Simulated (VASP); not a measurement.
# Native point defects of WS2 (Tungstenite), part 2 of 17

Which native defect is cheapest in WS2 (Tungstenite), and how does that change with the growth condition? The start is a cell from a database of measured crystal structures.

VASP 6.6.1, plane waves and PAW; the level of theory is named at each step.

So far. Step 2 (The host at zero pressure): The run ended after 16 ionic steps, 0.096 eV below its first step, once forces and stress met EDIFFG = -0.02. The relaxed cell has a = 3.123, c = 12.133 Å (conventional setting).

The database entry behind the starting cell differs from later determinations by our own check (an axis about 1.4 % long against later determinations), so it need not match the best structure at ambient conditions.

## (3) Relax the host again, on a new basis

Level of this step: LDA, no spin polarisation; plane waves and PAW (W, S) (VASP).

The volume changed by more than 5 %, so the plane waves of the start no longer fit; a second relaxation removes that error.

Contents of INCAR:

```
SYSTEM = WS2
PREC = Accurate
ENCUT = 350
EDIFF = 1E-06
NELM = 120
ISMEAR = 0
SIGMA = 0.05
LREAL = .FALSE.
ALGO = Normal
GGA = CA
NBANDS = 24
LASPH = .TRUE.
LORBIT = 11
LWAVE = .FALSE.
LCHARG = .FALSE.
KPAR = 8
IBRION = 2
NSW = 30
ISIF = 3
EDIFFG = -0.02
POTIM = 0.4
```

Contents of POSCAR:

```
WS2
1.0
    3.1228759131      0.0000000000      0.0000000000
   -1.5614379566      2.7044898736      0.0000000000
    0.0000000000      0.0000000000     12.1333678035
W S
2 4
Direct
    0.6666666667      0.3333333333      0.7500000000
    0.3333333333      0.6666666667      0.2500000000
    0.6666666667      0.3333333333      0.3788538122
    0.3333333333      0.6666666667      0.8788538122
    0.6666666667      0.3333333333      0.1211461878
    0.3333333333      0.6666666667      0.6211461878
```

Contents of KPOINTS:

```
Automatic mesh
0
Gamma
7 7 2
0 0 0
```

PAW data sets: W and S (LDA family, release 64).

Launch:

```console
mpirun -np 8 vasp_std
```

The program printed:

```text
[banner, memory and clock lines left out]
running    8 mpi-ranks, on    1 nodes
 distrk:  each k-point on    1 cores,    8 groups
 distr:  one band on    1 cores,    1 groups

 POSCAR found type information on POSCAR W S
 POSCAR found :  2 types and       6 ions
 [... a notice as in an earlier step ...]

 LDA part: xc-table for (Slater(with rela. corr.)+CA(PZ))
 , standard interpolation
 POSCAR, INCAR and KPOINTS ok, starting setup
 FFT: planning ... GRIDC
 FFT: planning ... GRID_SOFT
 FFT: planning ... GRID
 WAVECAR not read
 entering main loop
       N       E                     dE             d eps       ncg     rms          rms(c)
DAV:   1     0.131673802031E+03    0.13167E+03   -0.13206E+04   768   0.974E+02
DAV:   2    -0.458391712447E+02   -0.17751E+03   -0.17095E+03  1064   0.223E+02
DAV:   3    -0.552006406277E+02   -0.93615E+01   -0.93155E+01  1024   0.543E+01
DAV:   4    -0.553771445034E+02   -0.17650E+00   -0.17620E+00  1048   0.777E+00
DAV:   5    -0.553812419682E+02   -0.40975E-02   -0.40953E-02  1024   0.111E+00    0.423E+01
DAV:   6    -0.531324688859E+02    0.22488E+01   -0.93636E+00  1088   0.148E+01    0.190E+01
DAV:   7    -0.528356917037E+02    0.29678E+00   -0.34135E+00   992   0.101E+01    0.861E+00
DAV:   8    -0.526881394353E+02    0.14755E+00   -0.50108E-01  1064   0.435E+00    0.140E+00
DAV:   9    -0.526839670432E+02    0.41724E-02   -0.64491E-02  1040   0.140E+00    0.495E-01
DAV:  10    -0.526820996314E+02    0.18674E-02   -0.14651E-02  1096   0.654E-01    0.298E-01
DAV:  11    -0.526819772243E+02    0.12241E-03   -0.20020E-03  1072   0.260E-01    0.698E-02
DAV:  12    -0.526819179734E+02    0.59251E-04   -0.29178E-04  1080   0.106E-01    0.419E-02
DAV:  13    -0.526819169667E+02    0.10067E-05   -0.33379E-05  1064   0.298E-02    0.748E-03
DAV:  14    -0.526819166793E+02    0.28742E-06   -0.12711E-06   728   0.653E-03
   1 F= -.52681917E+02 E0= -.52681917E+02  d E =-.526819E+02
 curvature:   0.00 expect dE= 0.000E+00 dE for cont linesearch  0.000E+00
 trial: gam= 0.00000 g(F)=  0.739E-06 g(S)=  0.574E-04 ort = 0.000E+00 (trialstep = 0.100E+01)
 search vector abs. value=  0.581E-04
 reached required accuracy - stopping structural energy minimisation
```

It took 3.2 s on 8 MPI ranks of Intel Xeon 6975P-C (Granite Rapids), shared host; peak memory 1.2 GiB.

From OUTCAR (step 3):

```text
  LATTYP: Found a hexagonal cell.
 ALAT       =     3.1228759131
 C/A-ratio  =     3.8853185785

 Found     16 irreducible k-points:

   ENCUT  =  350.0 eV  25.72 Ry    5.07 a.u.   4.76  4.76 18.51*2*pi/ulx,y,z

   NELECT =      36.0000    total number of electrons

 E-fermi :   6.9748

 k-point     1 :       0.0000    0.0000    0.0000
  band No.  band energies     occupation
    ...
     14       4.5180      2.00000
     15       4.5180      2.00000
     16       5.3150      2.00000
     17       5.3231      2.00000
     18       6.7359      2.00000
     19       9.0800      0.00000
     20       9.0801      0.00000
     21       9.0931      0.00000
     22       9.0932      0.00000
     23       9.1453      0.00000
    ...

 k-point     2 :       0.1429    0.0000    0.0000
  band No.  band energies     occupation
    ...
     14       4.0217      2.00000
     15       4.4480      2.00000
     16       5.3468      2.00000
     17       5.4353      2.00000
     18       6.0516      2.00000
     19       8.4658      0.00000
     20       8.8278      0.00000
     21       8.8884      0.00000
     22       9.0202      0.00000
     23       9.1107      0.00000
    ...

  Total        0.0601589      0.0601589     -0.0410721     -0.0000000      0.0000000     -0.0000000
  in kB        0.9405657      0.9405657     -0.6421497     -0.0000000      0.0000000     -0.0000000
  external PRESSURE =       0.4129939 kB  Pullay stress =       0.0000000 kB

  energy-cutoff  :      350.00
  volume of cell :      102.48
      direct lattice vectors                 reciprocal lattice vectors
     3.122875913  0.000000000  0.000000000     0.320217654  0.184877749  0.000000000
    -1.561437957  2.704489874  0.000000000     0.000000000  0.369755498  0.000000000
     0.000000000  0.000000000 12.133367804     0.000000000  0.000000000  0.082417348

 POSITION                                       TOTAL-FORCE (eV/Angst)
 -----------------------------------------------------------------------------------
      1.56144      0.90150      9.10003        -0.000000     -0.000000      0.000000
     -0.00000      1.80299      3.03334        -0.000000     -0.000000      0.000000
      1.56144      0.90150      4.59677         0.000000      0.000000     -0.002188
     -0.00000      1.80299     10.66346        -0.000000     -0.000000     -0.002188
      1.56144      0.90150      1.46991        -0.000000      0.000000      0.002188
     -0.00000      1.80299      7.53660         0.000000     -0.000000      0.002188
 -----------------------------------------------------------------------------------
    total drift:                               -0.000000      0.000000     -0.000000

  FREE ENERGIE OF THE ION-ELECTRON SYSTEM (eV)
  ---------------------------------------------------
  free  energy   TOTEN  =       -52.6819166793 eV

  energy  without entropy=      -52.6819166793  energy(sigma->0) =      -52.68191668

 total charge
# of ion       s       p       d       tot
------------------------------------------
    1        0.580   0.742   4.370   5.692
    2        0.580   0.742   4.370   5.692
    3        1.359   2.360   0.000   3.719
    4        1.359   2.360   0.000   3.719
    5        1.359   2.360   0.000   3.719
    6        1.359   2.360   0.000   3.719
--------------------------------------------------
tot          6.595  10.924   8.740  26.259

[... 6 parts as in an earlier step ...]

[... 6 further parts left out ...]
```

CONTCAR:

```
WS2
   1.00000000000000
     3.1228759131000001    0.0000000000000000    0.0000000000000000
    -1.5614379566000001    2.7044898736000000    0.0000000000000000
     0.0000000000000000    0.0000000000000000   12.1333678035000005
  W               S
     2     4
Direct
     0.6666666667000030    0.3333333332999970    0.7500000000000000
     0.3333333332999970    0.6666666667000030    0.2500000000000000
     0.6666666667000030    0.3333333332999970    0.3788538121999991
     0.3333333332999970    0.6666666667000030    0.8788538121999991
     0.6666666667000030    0.3333333332999970    0.1211461878000009
     0.3333333332999970    0.6666666667000030    0.6211461878000009
```

Little changed from the start: no atom moved by 0.005 Å and no cell edge by 0.1 %.

A gap read on the k-mesh alone can miss the band edges.

This step gave:

```yaml
electronic_cycles: 14
free_energy_toten: -52.6819 eV
fermi_energy: 6.975 eV
gap_on_the_k_mesh: 0.9718 eV
```

The start already met the threshold, so nothing moved.

(Part 2 of 17 ends here.)

[Lines on the potential files, build, host, timing and source positions are cut from VASP's logs without a mark.]

[Logs are printed without paths, hosts, clocks, repeated set-up lines and the standing remarks that a program may print on its own settings, such as how far it seeks lower states.]

[Hosts, paths, dates, database ids (printed as entryN), source tags and the programs' standing remarks are cut or masked in the printed files.]

[In band tables of VASP the shares of atoms and orbitals are scaled to a sum of 1 inside the atoms' spheres.]

[Runs that stopped without an error message from VASP are left out.]
